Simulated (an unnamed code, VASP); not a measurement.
## PdS2 in two plane-wave programs

Aim: how closely do two programs agree when they are given the same cell, functional and k mesh? The cell is taken from a series of runs on this material, whose earlier steps may have relaxed, scaled, displaced or heated it; both programs get it as it stands.

Program: the unnamed code. Level of theory: plane waves, with VASP 6.6.1 beside it; PBE. Results are calculated unless marked as measured.

**1. Starting point**

The cell holds 3 atoms: 1 Pd and 2 S. Cell: a = 3.908 Å, b = 4.026 Å, c = 30.000 Å, α = 90.0°, β = 90.0°, γ = 119.0°. Vacuum lies along c.

Coordinates:

```cif
data_structure
_symmetry_space_group_name_H-M 'P 1'
_symmetry_Int_Tables_number 1
_cell_length_a 3.9077
_cell_length_b 4.0255
_cell_length_c 30.0000
_cell_angle_alpha 90.000
_cell_angle_beta 90.000
_cell_angle_gamma 119.037
_cell_volume 412.61
loop_
_atom_site_label
_atom_site_type_symbol
_atom_site_fract_x
_atom_site_fract_y
_atom_site_fract_z
_atom_site_occupancy
Pd1 Pd 0.34727 0.69454 0.33333 1
S2 S 0.65970 0.31940 0.36766 1
S3 S 0.65970 0.31940 0.29900 1
```

**2. VASP: zone-centre phonons, PBE, pair 1**

Second derivatives magnify differences that forces hide, and they need a tight electronic threshold.

Lines of VASP's logs that name or quote its potential files are left out.

INCAR

```
SYSTEM = PdS2
PREC = Accurate
ENCUT = 500
EDIFF = 1E-08
NELM = 120
ISMEAR = 1
SIGMA = 0.2
LREAL = .FALSE.
ALGO = Normal
GGA = PE
NBANDS = 17
LASPH = .TRUE.
LORBIT = 11
LWAVE = .FALSE.
LCHARG = .FALSE.
ISIF = 2
IBRION = 8
GGA_COMPAT = .FALSE.
NELMDL = -8
KPAR = 2
```

POSCAR

```
PdS2
1.0
    3.9077347186      0.0000000000      0.0000000000
   -1.9538673593      3.5195654391      0.0000000000
    0.0000000000      0.0000000000     30.0000000000
Pd S
1 2
Direct
    0.3472695213      0.6945390426      0.3333333333
    0.6596985727      0.3193971454      0.3676644906
    0.6596985727      0.3193971454      0.2990021759
```

KPOINTS

```
Automatic mesh
0
Gamma
12 12 1
0 0 0
```

Potentials, in the order of the species: Pd and S (PBE family, release 64).

Command:

```sh
> mpirun -np 2 vasp_std
```

Numbers of over 12 decimals in the logs are rounded to 6 here.

Output:

```text
[banner, memory and clock lines left out]
running    2 mpi-ranks, on    1 nodes
 distrk:  each k-point on    1 cores,    2 groups
 distr:  one band on    1 cores,    1 groups

 POSCAR found type information on POSCAR PdS
 POSCAR found :  2 types and       3 ions
 LDA part: xc-table for (Slater+PW92), standard interpolation
 POSCAR, INCAR and KPOINTS ok, starting setup
 FFT: planning ... GRIDC
 FFT: planning ... GRID_SOFT
 FFT: planning ... GRID
 WAVECAR not read
 entering main loop
       N       E                     dE             d eps       ncg     rms          rms(c)
DAV:   1     0.174077340770E+03    0.17408E+03   -0.64557E+03  1462   0.857E+02
DAV:   2     0.872126910988E+01   -0.16536E+03   -0.15727E+03  2386   0.160E+02
DAV:   3    -0.130236900931E+02   -0.21745E+02   -0.21500E+02  1892   0.733E+01
DAV:   4    -0.134843833810E+02   -0.46069E+00   -0.45588E+00  1957   0.130E+01
DAV:   5    -0.134948465476E+02   -0.10463E-01   -0.10459E-01  2223   0.189E+00
DAV:   6    -0.134952276655E+02   -0.38112E-03   -0.38111E-03  2265   0.337E-01
DAV:   7    -0.134952361430E+02   -0.84774E-05   -0.84772E-05  2241   0.382E-02
DAV:   8    -0.134952365796E+02   -0.43665E-06   -0.43690E-06  2334   0.701E-03    0.150E+01
DAV:   9    -0.133466894064E+02    0.14855E+00   -0.91358E-01  2084   0.926E+00    0.922E+00
DAV:  10    -0.134822390788E+02   -0.13555E+00   -0.15917E+00  1945   0.131E+01    0.332E+00
DAV:  11    -0.132634394889E+02    0.21880E+00   -0.76207E-01  1726   0.845E+00    0.322E-01
DAV:  12    -0.132645833123E+02   -0.11438E-02   -0.37828E-02  2211   0.108E+00    0.235E-01
DAV:  13    -0.132631214166E+02    0.14619E-02   -0.26992E-03  2004   0.450E-01    0.139E-01
DAV:  14    -0.132627285189E+02    0.39290E-03   -0.93772E-04  2017   0.308E-01    0.507E-02
[...]
DAV:  24    -0.132637060899E+02   -0.30432E-05   -0.56714E-08  2205   0.108E-03    0.856E-04
DAV:  25    -0.132637083877E+02   -0.22977E-05   -0.29458E-08  1971   0.803E-04    0.222E-04
DAV:  26    -0.132637094808E+02   -0.10932E-05   -0.12697E-08  1826   0.513E-04    0.220E-04
DAV:  27    -0.132637099755E+02   -0.49467E-06   -0.11869E-09  1778   0.173E-04    0.102E-04
DAV:  28    -0.132637103386E+02   -0.36310E-06   -0.94159E-10  1581   0.138E-04    0.453E-05
DAV:  29    -0.132637104013E+02   -0.62723E-07    0.11022E-10  1802   0.905E-05    0.142E-05
DAV:  30    -0.132637104295E+02   -0.28203E-07    0.19861E-10  1679   0.480E-05    0.105E-05
DAV:  31    -0.132637104340E+02   -0.44513E-08    0.33092E-10  1406   0.195E-05
   1 F= -.13263710E+02 E0= -.13265168E+02  d E =0.437212E-02
 Linear response reoptimize wavefunctions to high precision
DAV:   1    -0.132637104370E+02   -0.30277E-08    0.34299E-10  1271   0.115E-05
DAV:   2    -0.132637104370E+02    0.28194E-10    0.34449E-10  1822   0.387E-06
 Linear response DOF=           6
 Linear response progress:
  Degree of freedom:   1/  6
       N       E                     dE             d eps       ncg     rms          rms(c)
RMM:   1    -0.267074981554E+00   -0.26707E+00   -0.28499E-01  4618   0.330E+00
RMM:   2    -0.263319672432E+00    0.37553E-02   -0.81640E-03  3897   0.533E-01    0.190E-01
RMM:   3    -0.263694966670E+00   -0.37529E-03   -0.21748E-04  3857   0.936E-02    0.115E-01
RMM:   4    -0.264506617193E+00   -0.81165E-03   -0.19600E-04  4191   0.852E-02    0.216E-02
RMM:   5    -0.264487149098E+00    0.19468E-04   -0.60353E-06  4231   0.165E-02    0.994E-03
RMM:   6    -0.264458063997E+00    0.29085E-04   -0.17693E-06  4360   0.799E-03    0.146E-03
RMM:   7    -0.264453668485E+00    0.43955E-05   -0.16207E-07  4458   0.259E-03    0.866E-04
RMM:   8    -0.264449506812E+00    0.41617E-05   -0.32563E-08  4543   0.117E-03    0.383E-04
RMM:   9    -0.264447585966E+00    0.19208E-05    0.82805E-09  4598   0.303E-04    0.795E-05
RMM:  10    -0.264447947412E+00   -0.36145E-06   -0.13494E-08  4659   0.130E-04    0.385E-05
RMM:  11    -0.264447876624E+00    0.70787E-07    0.77676E-09  4596   0.685E-05    0.159E-05
RMM:  12    -0.264448102065E+00   -0.22544E-06    0.18760E-08  4689   0.352E-05    0.227E-06
RMM:  13    -0.264448086089E+00    0.15976E-07    0.36106E-09  4696   0.223E-05    0.106E-06
RMM:  14    -0.264448088201E+00   -0.21119E-08   -0.26892E-09  4443   0.210E-05    0.449E-07
 first order change of Fermi-energy  -0.15987E-02
 force on displaced ion       1 direction 1 :   3.017  -0.022   0.000
 Linear response progress:
  Degree of freedom:   2/  6
       N       E                     dE             d eps       ncg     rms          rms(c)
RMM:   1    -0.265429290617E+00   -0.26543E+00   -0.28213E-01  2700   0.329E+00
RMM:   2    -0.259444616491E+00    0.59847E-02   -0.91624E-03  2279   0.561E-01    0.209E-01
RMM:   3    -0.259883258511E+00   -0.43864E-03   -0.47377E-04  2249   0.130E-01    0.132E-01
RMM:   4    -0.260430505886E+00   -0.54725E-03   -0.36603E-04  2479   0.120E-01    0.633E-02
RMM:   5    -0.260689340048E+00   -0.25883E-03   -0.13535E-04  2475   0.703E-02    0.121E-02
RMM:   6    -0.260658740517E+00    0.30600E-04   -0.28170E-06  2548   0.953E-03    0.579E-03
RMM:   7    -0.260647161265E+00    0.11579E-04   -0.31365E-07  2653   0.337E-03    0.878E-04
RMM:   8    -0.260644050770E+00    0.31105E-05   -0.25371E-08  2619   0.914E-04    0.389E-04
RMM:   9    -0.260642318465E+00    0.17323E-05   -0.82179E-09  2710   0.411E-04    0.113E-04
[...]
Degree of freedom:   3/  6
       N       E                     dE             d eps       ncg     rms          rms(c)
RMM:   1    -0.277305879506E+00   -0.27731E+00   -0.25682E-01  2688   0.313E+00
RMM:   2    -0.273311807979E+00    0.39941E-02   -0.66710E-03  2373   0.503E-01    0.192E-01
RMM:   3    -0.273390630397E+00   -0.78822E-04   -0.22981E-04  2337   0.102E-01    0.109E-01
RMM:   4    -0.273616095153E+00   -0.22546E-03   -0.81130E-05  2593   0.604E-02    0.288E-02
RMM:   5    -0.273737320885E+00   -0.12123E-03   -0.22742E-05  2548   0.248E-02    0.771E-03
RMM:   6    -0.273735493237E+00    0.18276E-05   -0.78266E-07  2649   0.554E-03    0.371E-03
RMM:   7    -0.273737386233E+00   -0.18930E-05   -0.13341E-07  2599   0.255E-03    0.643E-04
RMM:   8    -0.273739032198E+00   -0.16460E-05   -0.37272E-08  2674   0.812E-04    0.396E-04
RMM:   9    -0.273739678249E+00   -0.64605E-06    0.33738E-09  2634   0.444E-04    0.890E-05
RMM:  10    -0.273739830718E+00   -0.15247E-06    0.62605E-08  2709   0.118E-04    0.506E-05
RMM:  11    -0.273740068078E+00   -0.23736E-06    0.10073E-07  2750   0.146E-04    0.329E-05
RMM:  12    -0.273740238435E+00   -0.17036E-06    0.15446E-07  2857   0.135E-04    0.201E-05
RMM:  13    -0.273740282970E+00   -0.44536E-07    0.66853E-08  2864   0.132E-04    0.133E-05
RMM:  14    -0.273740260637E+00    0.22333E-07    0.10305E-07  2899   0.106E-04    0.866E-06
RMM:  15    -0.273740261721E+00   -0.10844E-08   -0.75854E-09  2889   0.568E-05    0.420E-06
 first order change of Fermi-energy   0.45208E-03
 force on displaced ion       1 direction 3 :  -0.000  -0.001  -3.236
 Linear response progress:
  Degree of freedom:   4/  6
       N       E                     dE             d eps       ncg     rms          rms(c)
RMM:   1    -0.107751547730E+00   -0.10775E+00   -0.27495E-02  6128   0.197E+00
RMM:   2    -0.101592515735E+00    0.61590E-02   -0.57484E-03  4179   0.420E-01    0.125E-01
RMM:   3    -0.101494862681E+00    0.97653E-04   -0.29557E-04  4003   0.951E-02    0.686E-02
RMM:   4    -0.101570800808E+00   -0.75938E-04   -0.59422E-05  4273   0.440E-02    0.163E-02
RMM:   5    -0.101640574444E+00   -0.69774E-04   -0.40424E-06  4509   0.111E-02    0.494E-03
RMM:   6    -0.101656472717E+00   -0.15898E-04    0.11882E-06  4550   0.416E-03    0.104E-03
RMM:   7    -0.101655546461E+00    0.92626E-06   -0.20762E-06  4606   0.144E-03    0.667E-04
RMM:   8    -0.101653728031E+00    0.18184E-05    0.82237E-07  4532   0.756E-04    0.199E-04
RMM:   9    -0.101653757022E+00   -0.28991E-07    0.75076E-08  4642   0.219E-04    0.651E-05
RMM:  10    -0.101654357899E+00   -0.60088E-06   -0.11776E-07  4420   0.139E-04    0.192E-05
RMM:  11    -0.101654291416E+00    0.66483E-07    0.77093E-08  4790   0.662E-05    0.102E-05
RMM:  12    -0.101654243819E+00    0.47597E-07    0.61143E-09  4634   0.518E-05    0.434E-06
RMM:  13    -0.101654244560E+00   -0.74117E-09   -0.22413E-08  4690   0.472E-05    0.138E-06
 first order change of Fermi-energy   0.77891E-03
 force on displaced ion       2 direction 1 :  -0.272  -0.016   0.002
 Linear response progress:
  Degree of freedom:   5/  6
       N       E                     dE             d eps       ncg     rms          rms(c)
RMM:   1    -0.108222525561E+00   -0.10822E+00   -0.19261E-02  3582   0.199E+00
RMM:   2    -0.101448550147E+00    0.67740E-02   -0.57535E-03  2461   0.435E-01    0.134E-01
RMM:   3    -0.101440054370E+00    0.84958E-05   -0.28819E-04  2447   0.101E-01    0.750E-02
RMM:   4    -0.101506762603E+00   -0.66708E-04   -0.99537E-05  2560   0.641E-02    0.303E-02
RMM:   5    -0.101535984906E+00   -0.29222E-04   -0.39560E-05  2603   0.373E-02    0.901E-03
RMM:   6    -0.101548598957E+00   -0.12614E-04   -0.62431E-06  2674   0.790E-03    0.337E-03
RMM:   7    -0.101549016913E+00   -0.41796E-06   -0.89485E-07  2629   0.302E-03    0.125E-03
RMM:   8    -0.101548470674E+00    0.54624E-06   -0.31088E-07  2696   0.940E-04    0.518E-04
RMM:   9    -0.101548152105E+00    0.31857E-06    0.14595E-08  2627   0.585E-04    0.116E-04
RMM:  10    -0.101548044526E+00    0.10758E-06   -0.30251E-08  2727   0.181E-04    0.477E-05
RMM:  11    -0.101548000480E+00    0.44046E-07   -0.49461E-08  2730   0.112E-04    0.166E-05
RMM:  12    -0.101548024184E+00   -0.23705E-07   -0.12124E-07  2801   0.614E-05    0.101E-05
RMM:  13    -0.101548035948E+00   -0.11763E-07   -0.77270E-08  2821   0.677E-05    0.500E-06
RMM:  14    -0.101548028217E+00    0.77303E-08   -0.23025E-08  2880   0.462E-05    0.308E-06
 first order change of Fermi-energy   0.25850E+00
 force on displaced ion       2 direction 2 :   0.000  -2.814  -0.901
 Linear response progress:
  Degree of freedom:   6/  6
       N       E                     dE             d eps       ncg     rms          rms(c)
RMM:   1    -0.133958329373E+00   -0.13396E+00   -0.59885E-04  3442   0.191E+00
RMM:   2    -0.131250759361E+00    0.27076E-02   -0.33401E-03  2473   0.346E-01    0.484E-01
RMM:   3    -0.131361660271E+00   -0.11090E-03   -0.48156E-04  2580   0.127E-01    0.283E-01
RMM:   4    -0.131597303709E+00   -0.23564E-03   -0.48060E-04  2587   0.118E-01    0.695E-02
RMM:   5    -0.131538515973E+00    0.58788E-04   -0.19770E-04  2590   0.832E-02    0.162E-02
RMM:   6    -0.131477966950E+00    0.60549E-04   -0.16170E-05  2709   0.230E-02    0.675E-03
RMM:   7    -0.131467135107E+00    0.10832E-04   -0.16494E-06  2661   0.586E-03    0.292E-03
RMM:   8    -0.131479587970E+00   -0.12453E-04   -0.21939E-07  2620   0.229E-03    0.948E-04
RMM:   9    -0.131480219041E+00   -0.63107E-06   -0.47185E-08  2674   0.809E-04    0.296E-04
RMM:  10    -0.131481405640E+00   -0.11866E-05   -0.53578E-08  2687   0.570E-04    0.196E-04
RMM:  11    -0.131484344565E+00   -0.29389E-05   -0.10434E-07  2757   0.456E-04    0.118E-04
RMM:  12    -0.131486209332E+00   -0.18648E-05   -0.36798E-08  2847   0.517E-04    0.752E-05
RMM:  13    -0.131486993221E+00   -0.78389E-06   -0.68343E-08  2843   0.305E-04    0.308E-05
RMM:  14    -0.131487394352E+00   -0.40113E-06   -0.88692E-08  2859   0.214E-04    0.176E-05
RMM:  15    -0.131487491219E+00   -0.96867E-07   -0.42734E-09  2875   0.175E-04    0.112E-05
RMM:  16    -0.131487522874E+00   -0.31655E-07    0.38126E-08  2899   0.116E-04    0.590E-06
RMM:  17    -0.131487548400E+00   -0.25526E-07   -0.35990E-08  2885   0.741E-05    0.336E-06
RMM:  18    -0.131487551195E+00   -0.27945E-08    0.16059E-08  2898   0.585E-05    0.137E-06
 first order change of Fermi-energy  -0.69993E+00
 force on displaced ion       2 direction 3 :   0.000  -0.912 -15.562
 Linear response finished
```

OUTCAR, selected parts (step 2):

```text
ion  position               nearest neighbor table
   1  0.347  0.695  0.333-   2 2.43   3 2.43   2 2.57   2 2.57   3 2.57   3 2.57
   2  0.660  0.319  0.368-   3 2.06   1 2.43   1 2.57   1 2.57
   3  0.660  0.319  0.299-   2 2.06   1 2.43   1 2.57   1 2.57

  LATTYP: Found a base centered orthorhombic cell.
 ALAT       =     3.9077347186
 B/A-ratio  =     1.8013328399
 C/A-ratio  =     7.6770820335

 Subroutine GETGRP returns: Found  4 space group operations
 (whereof  2 operations were pure point group operations)

The static configuration has the point symmetry C_1h.
 The point group associated with its full space group is C_2v.

 Found     43 irreducible k-points:

   k-points           NKPTS =     43   k-points in BZ     NKDIM =     43   number of bands    NBANDS=     17

   dimension x,y,z NGX =    28 NGY =   30 NGZ =  224
   dimension x,y,z NGXF=    56 NGYF=   60 NGZF=  448

   ENCUT  =  500.0 eV  36.75 Ry    6.06 a.u.   7.12  7.34 54.70*2*pi/ulx,y,z

   NELECT =      22.0000    total number of electrons

 k-points in reciprocal lattice and weights: Automatic mesh
   0.00000000  0.00000000  0.00000000       0.007
   0.08333333  0.00000000  0.00000000       0.028
   0.16666667  0.00000000  0.00000000       0.028
   0.25000000  0.00000000  0.00000000       0.028
   0.33333333  0.00000000  0.00000000       0.028
   0.41666667  0.00000000  0.00000000       0.028
   0.50000000  0.00000000  0.00000000       0.014
   0.00000000  0.08333333  0.00000000       0.014
   0.08333333  0.08333333  0.00000000       0.028
[...]
0.16666667  0.41666667  0.00000000       0.014
   0.00000000  0.50000000  0.00000000       0.007

 average (electrostatic) potential at core
       1 -83.5260       2 -95.8948       3 -95.8948

  Total       -1.1395016     -1.2622804     -0.3068255      0.0000000      0.0000000      0.0000000
  in kB       -4.4247645     -4.9015229     -1.1914249      0.0000000      0.0000000      0.0000000
  external PRESSURE =      -3.5059041 kB  Pullay stress =       0.0000000 kB

  energy-cutoff  :      500.00
  volume of cell :      412.61
      direct lattice vectors                 reciprocal lattice vectors
     3.907734719  0.000000000  0.000000000     0.255902734  0.142062993  0.000000000
    -1.953867359  3.519565439  0.000000000     0.000000000  0.284125986  0.000000000
     0.000000000  0.000000000 30.000000000     0.000000000  0.000000000  0.033333333

 POSITION                                       TOTAL-FORCE (eV/Angst)
 -----------------------------------------------------------------------------------
      0.00000      2.44448     10.00000         0.000000      0.004135      0.000000
      1.95387      1.12414     11.02993        -0.000000     -0.002068     -0.138032
      1.95387      1.12414      8.97007        -0.000000     -0.002068      0.138032
 -----------------------------------------------------------------------------------
    total drift:                               -0.000020     -0.000039     -0.000029

 Eigenvectors and eigenvalues of the dynamical matrix
 ----------------------------------------------------

   1 f  =   15.006025 THz    94.285638 2PiTHz  500.547124 cm-1    62.059906 meV
             X         Y         Z           dx          dy          dz
      0.000000  2.444476 10.000000     0.000000    0.021420   -0.000000
      1.953867  1.124139 11.029935    -0.000000   -0.019521   -0.706675
      1.953867  1.124139  8.970065     0.000000   -0.019521    0.706675

   2 f  =    5.681274 THz    35.696496 2PiTHz  189.506893 cm-1    23.495850 meV
             X         Y         Z           dx          dy          dz
      0.000000  2.444476 10.000000     0.000000   -0.000000    0.398409
      1.953867  1.124139 11.029935    -0.000000   -0.537819   -0.362472
      1.953867  1.124139  8.970065     0.000000    0.537819   -0.362472

   3 f  =    5.604561 THz    35.214498 2PiTHz  186.948046 cm-1    23.178593 meV
             X         Y         Z           dx          dy          dz
      0.000000  2.444476 10.000000     0.000000   -0.612162   -0.000000
      1.953867  1.124139 11.029935     0.000000    0.558586   -0.024708
      1.953867  1.124139  8.970065    -0.000000    0.558586    0.024708

   4 f  =    3.945289 THz    24.788980 2PiTHz  131.600666 cm-1    16.316396 meV
             X         Y         Z           dx          dy          dz
      0.000000  2.444476 10.000000    -0.000000   -0.000000   -0.000000
      1.953867  1.124139 11.029935    -0.707107   -0.000000    0.000000
      1.953867  1.124139  8.970065     0.707107    0.000000    0.000000

   5 f  =    3.249842 THz    20.419356 2PiTHz  108.403045 cm-1    13.440259 meV
             X         Y         Z           dx          dy          dz
      0.000000  2.444476 10.000000    -0.000000    0.000000   -0.467420
      1.953867  1.124139 11.029935     0.000000   -0.459076    0.424274
      1.953867  1.124139  8.970065    -0.000000    0.459076    0.424274

   6 f  =    0.007257 THz     0.045598 2PiTHz    0.242073 cm-1     0.030013 meV
             X         Y         Z           dx          dy          dz
      0.000000  2.444476 10.000000     0.788880   -0.000000    0.000000
      1.953867  1.124139 11.029935     0.434550   -0.000000    0.000000
      1.953867  1.124139  8.970065     0.434550   -0.000000    0.000000

   7 f/i=    0.004697 THz     0.029511 2PiTHz    0.156667 cm-1     0.019424 meV
             X         Y         Z           dx          dy          dz
      0.000000  2.444476 10.000000    -0.000000   -0.000000    0.789169
      1.953867  1.124139 11.029935    -0.000000   -0.000392    0.434288
      1.953867  1.124139  8.970065    -0.000000    0.000392    0.434288

   8 f/i=    0.004776 THz     0.030010 2PiTHz    0.159316 cm-1     0.019753 meV
             X         Y         Z           dx          dy          dz
      0.000000  2.444476 10.000000     0.000000    0.790442    0.000000
      1.953867  1.124139 11.029935     0.000000    0.433129    0.000015
      1.953867  1.124139  8.970065     0.000000    0.433129   -0.000015

   9 f/i=    4.283341 THz    26.913023 2PiTHz  142.876862 cm-1    17.714465 meV
             X         Y         Z           dx          dy          dz
      0.000000  2.444476 10.000000    -0.614547    0.000000    0.000000
      1.953867  1.124139 11.029935     0.557822    0.000000   -0.000000
      1.953867  1.124139  8.970065     0.557822    0.000000   -0.000000

 ELASTIC MODULI CONTR FROM IONIC RELAXATION (kBar)
 Direction    XX          YY          ZZ          XY          YZ          ZX
 --------------------------------------------------------------------------------
 XX         -20.2097     13.3613    -44.6998      0.0000     -0.0000      0.0000
 YY          13.3613    -74.6052    -68.6714     -0.0000     -0.0000      0.0000
 ZZ         -44.6998    -68.6714   -245.5551      0.0000     -0.0000      0.0000
 XY           0.0000     -0.0000      0.0000     -0.0000     -0.0000     -0.0000
 YZ          -0.0000     -0.0000     -0.0000     -0.0000    -27.3625      0.0000
 ZX           0.0000      0.0000      0.0000     -0.0000      0.0000    -13.6337
 --------------------------------------------------------------------------------
```

Energies printed during the response cycles are not total energies of the cell.

[end of part 1 of 2]

[Lines on the potential files, build, host, timing and source positions are cut from VASP's logs without a mark.]

[Logs are printed without paths, hosts, clocks, repeated set-up lines and the standing remarks that a program may print on its own settings, such as how far it seeks lower states.]

[Hosts, paths, dates, database ids (printed as entryN), source tags and the programs' standing remarks are cut or masked in the printed files.]

[VASP runs that did not converge can be left out without a line of their own.]
